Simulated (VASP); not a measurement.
Level of theory: vdW-DF-cx, VASP's PBE PAW potentials (set 64) (plane waves; VASP 6.6.1).

The input files of a VASP run:

KPOINTS:
```
Automatic
0
gamma
 7 7 4
0 0 0
```

**POSCAR**
```
HfS2
1
    1.8172993700    -3.1476546292     0.0000000000
    1.8172993700     3.1476546292     0.0000000000
    0.0000000000     0.0000000000     5.8844916355
Hf S
1 2
Direct
  0.0000000000   1.0000000000   0.0000000000
  0.3333330000   0.6666670000   0.2493960388
  0.6666670000   0.3333330000   0.7506039612
```

INCAR:
```
SYSTEM=HfS2
PREC=Accurate; ENCUT=520; LREAL=.False.
LASPH=.True.
EDIFF=1E-7; NELM=100; ALGO=Normal
LMAXMIX=6
ISMEAR=0; SIGMA=0.05
GGA=CX; LUSE_VDW=.True.; AGGAC=0.0
IBRION=2; NSW=30; ISIF=4
EDIFFG=-0.01
LWAVE=.False.; LCHARG=.False.
```

POTCAR, in this order: Hf_pv S (PBE.64 set). Program: vasp_std.

Output of the run:

OUTCAR:
```
 ion  position               nearest neighbor table
   1  0.000  0.000  0.000-   2 2.56   3 2.56   3 2.56   2 2.56   3 2.56   2 2.56
   2  0.333  0.667  0.249-   1 2.56   1 2.56   1 2.56
   3  0.667  0.333  0.751-   1 2.56   1 2.56   1 2.56
  LATTYP: Found a hexagonal cell.
 ALAT       =     3.6345985562
 C/A-ratio  =     1.6190210678
 Subroutine PRICEL returns:
 Original cell was already a primitive cell.
 Subroutine GETGRP returns: Found 12 space group operations
The static configuration has the point symmetry D_3d.
The dynamic configuration has the point symmetry D_3d.
 Subroutine INISYM returns: Found 12 space group operations
 Subroutine IBZKPT returns following result:
 Found     28 irreducible k-points:

 Following reciprocal coordinates:
            Coordinates               Weight
  0.000000  0.000000  0.000000      1.000000
  0.142857  0.000000  0.000000      6.000000
  0.285714 -0.000000  0.000000      6.000000
  0.428571 -0.000000  0.000000      6.000000
  0.142857  0.142857  0.000000      6.000000
  0.285714  0.142857  0.000000     12.000000
  0.428571  0.142857  0.000000      6.000000
  0.285714  0.285714  0.000000      6.000000
  0.000000  0.000000  0.250000      2.000000
  0.142857  0.000000  0.250000      6.000000
  0.000000  0.142857  0.250000      6.000000
  0.285714 -0.000000  0.250000      6.000000
 -0.000000  0.285714  0.250000      6.000000
  0.428571 -0.000000  0.250000      6.000000
 -0.000000  0.428571  0.250000      6.000000
  0.142857  0.142857  0.250000     12.000000
  0.285714  0.142857  0.250000     12.000000
 -0.142857  0.428571  0.250000     12.000000
  0.428571  0.142857  0.250000     12.000000
  0.285714  0.285714  0.250000     12.000000
  0.000000  0.000000  0.500000      1.000000
  0.142857  0.000000  0.500000      6.000000
  0.285714 -0.000000  0.500000      6.000000
  0.428571 -0.000000  0.500000      6.000000
  0.142857  0.142857  0.500000      6.000000
  0.285714  0.142857  0.500000     12.000000
  0.428571  0.142857  0.500000      6.000000
  0.285714  0.285714  0.500000      6.000000
   k-points           NKPTS =     28   k-points in BZ     NKDIM =     28   number of bands    NBANDS=     15
   number of dos      NEDOS =    301   number of ions     NIONS =      3
   total plane-waves  NPLWV =  37632
   dimension x,y,z NGX =    28 NGY =   28 NGZ =   48
   dimension x,y,z NGXF=    56 NGYF=   56 NGZF=   96
   ions per type =               1   2
   PREC   = accura    normal or accurate (medium, high low for compatibility)
   ISTART =      0    job   : 0-new  1-cont  2-samecut
   ICHARG =      2    charge: 1-file 2-atom 10-const
   ISPIN  =      1    spin polarized calculation?
   LNONCOLLINEAR =      F non collinear calculations
   LSORBIT =      F    spin-orbit coupling
   INIWAV =      1    electr: 0-lowe 1-rand  2-diag
   ENCUT  =  520.0 eV  38.22 Ry    6.18 a.u.   6.76  6.76 10.94*2*pi/ulx,y,z
   NELM   =    100;   NELMIN=  2; NELMDL= -5     # of ELM steps
   EDIFF  = 0.1E-06   stopping-criterion for ELM
   LREAL  =      F    real-space projection
   NLSPLINE    = F    spline interpolate recip. space projectors
   LMAXMIX     =    6 max onsite mixed and CHGCAR
   VOSKOWN=      0    Vosko Wilk Nusair interpolation
   EDIFFG = -.1E-01   stopping-criterion for IOM
   NSW    =     30    number of steps for IOM
   NBLOCK =      1;   KBLOCK =     30    inner block; outer block
   IBRION =      2    ionic relax: 0-MD 1-quasi-New 2-CG
   NFREE  =      1    steps in history (QN), initial steepest desc. (CG)
   ISIF   =      4    stress and relaxation
   ISYM   =      2    0-nonsym 1-usesym 2-fastsym
   TEIN   =    0.0    initial temperature
   TEBEG  =    0.0;   TEEND  =   0.0 temperature during run
...
```

OSZICAR:
```
       N       E                     dE             d eps       ncg     rms          rms(c)
DAV:   1     0.100481575000E+03    0.10048E+03   -0.11221E+04   840   0.131E+03
DAV:   2    -0.138125962109E+02   -0.11429E+03   -0.11228E+03  1099   0.255E+02
DAV:   3    -0.196494250185E+02   -0.58368E+01   -0.58264E+01  1141   0.525E+01
DAV:   4    -0.197227361895E+02   -0.73311E-01   -0.73291E-01  1144   0.675E+00
DAV:   5    -0.197241281657E+02   -0.13920E-02   -0.13918E-02  1164   0.863E-01    0.481E+01
DAV:   6    -0.180686415874E+02    0.16555E+01   -0.57823E+00  1001   0.118E+01    0.364E+01
DAV:   7    -0.180134165225E+02    0.55225E-01   -0.15320E+00  1141   0.794E+00    0.356E+00
DAV:   8    -0.179739553966E+02    0.39461E-01   -0.19244E-01  1015   0.289E+00    0.172E+00
DAV:   9    -0.179700342851E+02    0.39211E-02   -0.31428E-02  1148   0.111E+00    0.729E-01
DAV:  10    -0.179701186079E+02   -0.84323E-04   -0.29281E-03  1155   0.329E-01    0.297E-01
DAV:  11    -0.179702225822E+02   -0.10397E-03   -0.52538E-04  1181   0.146E-01    0.422E-01
DAV:  12    -0.179701722535E+02    0.50329E-04   -0.19727E-04  1085   0.789E-02    0.523E-02
DAV:  13    -0.179701747229E+02   -0.24694E-05   -0.94591E-06  1165   0.232E-02    0.906E-03
DAV:  14    -0.179701751542E+02   -0.43130E-06   -0.98030E-07  1190   0.671E-03    0.338E-03
DAV:  15    -0.179701752466E+02   -0.92388E-07   -0.14441E-07  1030   0.263E-03
   1 F= -.17970175E+02 E0= -.17970175E+02  d E =-.179702E+02
       N       E                     dE             d eps       ncg     rms          rms(c)
DAV:   1    -0.179770917365E+02   -0.69166E-02   -0.66548E-01   840   0.444E+00    0.102E+00
DAV:   2    -0.179786272226E+02   -0.15355E-02   -0.32463E-02  1008   0.114E+00    0.576E-01
DAV:   3    -0.179784510755E+02    0.17615E-03   -0.97977E-04  1157   0.211E-01    0.237E-01
DAV:   4    -0.179784211420E+02    0.29933E-04   -0.25927E-04  1078   0.888E-02    0.866E-02
DAV:   5    -0.179784229416E+02   -0.17996E-05   -0.12616E-05  1148   0.251E-02    0.282E-02
DAV:   6    -0.179784215464E+02    0.13952E-05   -0.78354E-06  1043   0.156E-02    0.133E-02
DAV:   7    -0.179784215594E+02   -0.12953E-07   -0.78710E-07  1155   0.524E-03
   2 F= -.17978422E+02 E0= -.17978422E+02  d E =-.824631E-02
       N       E                     dE             d eps       ncg     rms          rms(c)
DAV:   1    -0.179799912195E+02   -0.15697E-02   -0.57657E-01   840   0.413E+00    0.965E-01
DAV:   2    -0.179812794949E+02   -0.12883E-02   -0.27858E-02   973   0.106E+00    0.545E-01
DAV:   3    -0.179811244268E+02    0.15507E-03   -0.88256E-04  1149   0.200E-01    0.216E-01
DAV:   4    -0.179810999251E+02    0.24502E-04   -0.21698E-04  1057   0.818E-02    0.795E-02
DAV:   5    -0.179811015636E+02   -0.16385E-05   -0.10568E-05  1148   0.231E-02    0.250E-02
DAV:   6    -0.179811004965E+02    0.10672E-05   -0.68114E-06  1022   0.146E-02    0.124E-02
DAV:   7    -0.179811005141E+02   -0.17618E-07   -0.59191E-07  1071   0.465E-03
   3 F= -.17981101E+02 E0= -.17981101E+02  d E =-.109253E-01
       N       E                     dE             d eps       ncg     rms          rms(c)
DAV:   1    -0.179871379392E+02   -0.60374E-02   -0.26651E-01   840   0.357E+00    0.582E-01
DAV:   2    -0.179833457723E+02    0.37922E-02   -0.15190E-02  1092   0.819E-01    0.254E-01
DAV:   3    -0.179828180125E+02    0.52776E-03   -0.13852E-03  1127   0.217E-01    0.118E-01
DAV:   4    -0.179826860602E+02    0.13195E-03   -0.25031E-04  1102   0.966E-02    0.694E-02
DAV:   5    -0.179826586807E+02    0.27380E-04   -0.78480E-05  1064   0.547E-02    0.301E-02
DAV:   6    -0.179826611249E+02   -0.24442E-05   -0.86184E-06  1036   0.200E-02    0.138E-02
DAV:   7    -0.179826618523E+02   -0.72738E-06   -0.18431E-06  1057   0.804E-03    0.520E-03
DAV:   8    -0.179826620190E+02   -0.16672E-06   -0.23336E-07   914   0.319E-03    0.201E-03
DAV:   9    -0.179826620761E+02   -0.57082E-07   -0.13596E-07   715   0.245E-03
   4 F= -.17982662E+02 E0= -.17982662E+02  d E =-.156156E-02
       N       E                     dE             d eps       ncg     rms          rms(c)
DAV:   1    -0.179849726654E+02   -0.23106E-02   -0.11827E-01   840   0.238E+00    0.387E-01
DAV:   2    -0.179832807143E+02    0.16920E-02   -0.67674E-03  1099   0.546E-01    0.169E-01
DAV:   3    -0.179830471532E+02    0.23356E-03   -0.60993E-04  1112   0.145E-01    0.780E-02
DAV:   4    -0.179829886910E+02    0.58462E-04   -0.11202E-04  1109   0.649E-02    0.465E-02
DAV:   5    -0.179829764814E+02    0.12210E-04   -0.33874E-05  1071   0.359E-02    0.205E-02
DAV:   6    -0.179829775557E+02   -0.10744E-05   -0.38259E-06  1029   0.133E-02    0.924E-03
DAV:   7    -0.179829778822E+02   -0.32645E-06   -0.80506E-07  1071   0.532E-03    0.353E-03
DAV:   8    -0.179829779677E+02   -0.85530E-07   -0.10146E-07   609   0.216E-03
   5 F= -.17982978E+02 E0= -.17982978E+02  d E =-.187745E-02
```

**OUTCAR**
```
------------------------ aborting loop because EDIFF is reached ----------------------------------------
  FORCE on cell =-STRESS in cart. coord.  units (eV):
  Direction    XX          YY          ZZ          XY          YZ          ZX
  --------------------------------------------------------------------------------------
  Total       -0.3570854     -0.3570854     -0.3553753     -0.0000000      0.0000000      0.0000000
  in kB       -8.4982639     -8.4982629     -8.4575651     -0.0000000      0.0000000      0.0000000
  external PRESSURE =      -8.4846973 kB  Pullay stress =       0.0000000 kB
  volume of cell :       67.32
      direct lattice vectors                 reciprocal lattice vectors
     1.805515820 -3.127244951  0.000000000     0.276929171 -0.159885141  0.000000000
     1.805515820  3.127244951 -0.000000000     0.276929171  0.159885141 -0.000000000
    -0.000000000  0.000000000  5.961551525     0.000000000  0.000000000  0.167741568
  FREE ENERGIE OF THE ION-ELECTRON SYSTEM (eV)
  ---------------------------------------------------
  free  energy   TOTEN  =       -17.9829779677 eV

  energy  without entropy=      -17.9829779677  energy(sigma->0) =      -17.98297797

 reached required accuracy - stopping structural energy minimisation
```
(Selected blocks of OUTCAR.)

File CONTCAR:
```
HfS2
   1.00000000000000
     1.8055158202825521   -3.1272449509901410    0.0000000000000000
     1.8055158202825521    3.1272449509901410   -0.0000000000000000
    -0.0000000000000000    0.0000000000000000    5.9615515246088444
  Hf              S
     1     2
Direct
     0.0000000000000000    0.0000000000000000    0.0000000000000000
     0.3333330000000032    0.6666669999999968    0.2436714101516424
     0.6666669999999968    0.3333330000000032    0.7563285898483576
```

### OUTCAR
```
 val. band max:        3.1167563485   @ k =   0.0000   0.0000   0.0000

 cond. band min:       4.2005086543   @ k =   0.4286  -0.0000   0.5000


 Fermi energy:         3.3483974291

 k-point     1 :       0.0000    0.0000    0.0000
  band No.  band energies     occupation
      1     -27.5748      2.00000
      2     -27.4633      2.00000
      3     -27.4633      2.00000
      4      -9.9191      2.00000
      5      -8.2197      2.00000
      6      -1.6254      2.00000
      7       0.4313      2.00000
      8       0.4313      2.00000
      9       3.1010      2.00000
     10       3.1167      2.00000
     11       3.1168      2.00000
     12       5.1213      0.00000
     13       5.1213      0.00000
     14       5.6813      0.00000
     15       8.5727      0.00000

 k-point     2 :       0.1429    0.0000    0.0000
  band No.  band energies     occupation
      1     -27.5673      2.00000
      2     -27.5022      2.00000
      3     -27.4721      2.00000
      4      -9.6821      2.00000
      5      -8.2520      2.00000
      6      -1.3327      2.00000
      7       0.1571      2.00000
      8       0.5484      2.00000
      9       1.8272      2.00000
     10       2.6149      2.00000
     11       3.1046      2.00000
     12       5.0507      0.00000
     13       5.7293      0.00000
     14       6.0441      0.00000
     15       8.1633      0.00000

 k-point     3 :       0.2857   -0.0000    0.0000
  band No.  band energies     occupation
      1     -27.5886      2.00000
      2     -27.5500      2.00000
      3     -27.4916      2.00000
      4      -9.1028      2.00000
      5      -8.3131      2.00000
      6      -0.7675      2.00000
      7      -0.1044      2.00000
      8       0.1763      2.00000
      9       0.7261      2.00000
     10       2.0427      2.00000
     11       2.4332      2.00000
     12       4.6246      0.00000
     13       6.5431      0.00000
     14       6.7639      0.00000
     15       8.8916      0.00000
...
```

Unless said otherwise, spin-orbit coupling is left out, though it shifts the bands of the heavy elements here.

The compound is HfS2 in the 1T layered structure. This cell is one point of a volume scan, at 1.03 of the reference volume. Symmetry was kept, so distortions that lower it aren't found.
